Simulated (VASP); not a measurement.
VASP runs on MnAs (NiAs type) share one base input (PBE GGA, plane waves, VASP's PBE PAW potentials (set 64)) and change the settings named in each case.

**KPOINTS**
```
Automatic mesh
0
Gamma
9 9 5
0 0 0
```

INCAR:
```
SYSTEM  =  MnAs
PREC  =  Accurate; ENCUT  =  400; LREAL  =  F
LASPH  =  T
EDIFF  =  1E-6; NELM  =  100; ALGO  =  Normal
LMAXMIX  =  4
ISMEAR  =  1; SIGMA  =  0.1
GGA  =  PE
MAGMOM  =  2*3.6 2*0.0
ISPIN  =  2
ISIF  =  2
LWAVE  =  F; LCHARG  =  F; LORBIT  =  10
```

File POSCAR:
```
MnAs
1
    1.8104810000    -3.2532210000     0.0000000000
    1.8104810000     3.2532210000     0.0000000000
    0.0000000000     0.0000000000     5.6994760000
Mn As
2 2
Direct
  0.0000000000   0.0000000000   0.5000000000
  0.0000000000   0.0000000000   0.0000000000
  0.3333330000   0.6666670000   0.2500000000
  0.6925820000   0.3592480000   0.7500000000
```

POTCAR, in this order: Mn_pv As (PBE.64 set). Program: vasp_std.

```
change                               E(σ→0) (eV/atom)  pressure (GPa)  moment (μB)  −TS (eV)  irreducible k-points
-----------------------------------  ----------------  --------------  -----------  --------  --------------------
base run                                      -7.0460           -3.41         6.11    0.0004                   123
KPOINTS 6×6×3 Monkhorst-Pack mesh             -7.0483           -3.37         6.14   -0.0007                    36
KPOINTS 8×8×4 Monkhorst-Pack mesh                 ___             ___          ___   -0.0010                    64
KPOINTS 10×10×6 Monkhorst-Pack mesh           -7.0465           -3.03         6.20    0.0001                   150
KPOINTS 11×11×6 Monkhorst-Pack mesh           -7.0468           -3.17         6.17    0.0004                   183
```

### Question
Fill in the missing entries, as estimates. Only the k-mesh changes between the rows, so their differences are sampling scatter and not a physical change.

### Answer

- KPOINTS 8×8×4 Monkhorst-Pack mesh, E(σ→0) (eV/atom): -7.0489
- KPOINTS 8×8×4 Monkhorst-Pack mesh, pressure (GPa): -2.86
- KPOINTS 8×8×4 Monkhorst-Pack mesh, moment (μB): 6.21

The moments were started parallel, and other spin orders were not tried in this run.

Left out are runs that ran out of time, are held back, or changed the cell or the kind of run, fixed moments of cells without a moment, rows past the twelfth, gaps on odd meshes, pressures of charged cells and columns that move by less than the noise.

The compound is MnAs in the NiAs type structure. The cell was not relaxed at this level, it is distorted from the ideal structure.
